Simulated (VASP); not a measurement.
OSZICAR of a VASP run on YN (rock salt):

**OSZICAR**
```
       N       E                     dE             d eps       ncg     rms          rms(c)
DAV:   1     0.619053773737E+02    0.61905E+02   -0.88749E+03   840   0.134E+03
DAV:   2    -0.155829673914E+02   -0.77488E+02   -0.71829E+02  1204   0.259E+02
DAV:   3    -0.186478943278E+02   -0.30649E+01   -0.30470E+01  1076   0.465E+01
DAV:   4    -0.187343037295E+02   -0.86409E-01   -0.86359E-01  1092   0.689E+00
DAV:   5    -0.187363354279E+02   -0.20317E-02   -0.20315E-02  1060   0.825E-01    0.327E+01
DAV:   6    -0.148523578603E+02    0.38840E+01   -0.20030E+01   988   0.326E+01    0.341E+01
DAV:   7    -0.146932411641E+02    0.15912E+00   -0.14613E+00  1028   0.914E+00    0.254E+01
DAV:   8    -0.146905688823E+02    0.26723E-02   -0.29761E-01  1020   0.525E+00    0.101E+01
DAV:   9    -0.146774431899E+02    0.13126E-01   -0.47732E-02  1020   0.189E+00    0.602E-01
DAV:  10    -0.146776480561E+02   -0.20487E-03   -0.80488E-04  1032   0.265E-01    0.569E-01
DAV:  11    -0.146779370072E+02   -0.28895E-03   -0.92430E-04   956   0.338E-01    0.946E-02
DAV:  12    -0.146779195649E+02    0.17442E-04   -0.95276E-05   996   0.913E-02    0.121E-01
DAV:  13    -0.146779198246E+02   -0.25970E-06   -0.54010E-06  1036   0.217E-02    0.368E-02
DAV:  14    -0.146779199666E+02   -0.14201E-06   -0.32871E-07  1048   0.522E-03    0.147E-02
DAV:  15    -0.146779199146E+02    0.51941E-07   -0.35681E-07   964   0.589E-03
   1 F= -.14677920E+02 E0= -.14677920E+02  d E =-.326566E-06
```

### Question
Which electronic solver shows in the log?

### Answer
It is blocked Davidson (ALGO = Normal, or the opening steps of other solvers). The INCAR had ALGO = Normal.

### Question
Can the final energy be trusted as converged?

### Answer
Self-consistency was reached. It stopped with EDIFF = 1E-7, NELM = 100 (optB88-vdW, plane waves, VASP's PBE PAW potentials (set 64)).

The compound is YN in the rock salt structure. This cell is one point of a volume scan, at 0.97 of the reference volume.
